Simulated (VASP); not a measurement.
Method: PBE GGA, VASP's PBE PAW potentials (set 64) (plane waves; VASP).

VASP input:

File POSCAR:
```
Sn
1
   -0.0000000000     3.3277044727     3.3277044727
    3.3277044727    -0.0000000000     3.3277044727
    3.3277044727     3.3277044727    -0.0000000000
Sn
2
Direct
  0.0000000000   0.0000000000   0.0000000000
  0.2500000000   0.2500000000   0.2500000000
```

File KPOINTS:
```
Automatic mesh
0
Gamma
8 8 8
0 0 0
```

INCAR:
```
IBRION=2
NSW=20   ! most ionic steps
NELMIN=4
ISIF=2   ! forces and stress, cell fixed
ENCUT=400   ! plane-wave cut-off (eV)
LMAXMIX=4   ! l cut-off of mixed one-centre charges
LREAL=.FALSE.   ! projection in real space or not
ISMEAR=0   ! Gaussian
LCHARG=.FALSE.
SIGMA=0.05
EDIFF=1E-5
LWAVE=.FALSE.
LASPH=.TRUE.
SYSTEM=Sn
EDIFFG=-0.03   ! ionic stop
ALGO=Fast
PREC=Normal
GGA=PE   ! PBE
NELM=100   ! most electronic steps
```

POTCAR, in this order: Sn (PBE.64 set). Program: vasp_std.

Unless said otherwise, spin-orbit coupling is left out, though it shifts the bands of the heavy elements here.

**Question.** Estimate the energy per atom (σ→0), band gap (on the k-mesh).

**Answer.** 
* **energy per atom (σ→0)**: -3.829 eV/atom
* **band gap (on the k-mesh)**: none (metal, semimetal or under 0.01 eV)

**OSZICAR**
```
...
DAV:   5    -0.773145676632E+01   -0.30109E-05   -0.30107E-05   600   0.242E-02    0.300E+00
RMM:   6    -0.768258812598E+01    0.48869E-01   -0.13202E-02   464   0.881E-01    0.184E+00
RMM:   7    -0.765564908037E+01    0.26939E-01   -0.46724E-02   499   0.168E+00    0.123E-01
RMM:   8    -0.765698150855E+01   -0.13324E-02   -0.18508E-03   464   0.370E-01    0.394E-02
RMM:   9    -0.765730909802E+01   -0.32759E-03   -0.54675E-04   464   0.196E-01    0.248E-02
RMM:  10    -0.765732455432E+01   -0.15456E-04   -0.73363E-05   451   0.754E-02    0.348E-03
RMM:  11    -0.765732681351E+01   -0.22592E-05   -0.10420E-05   338   0.298E-02
   1 F= -.76573268E+01 E0= -.76570546E+01  d E =-.765733E+01
```

The compound is Sn in the diamond structure, grey tin, stable below 13 °C. It was relaxed first, which changed the volume by +8 %.
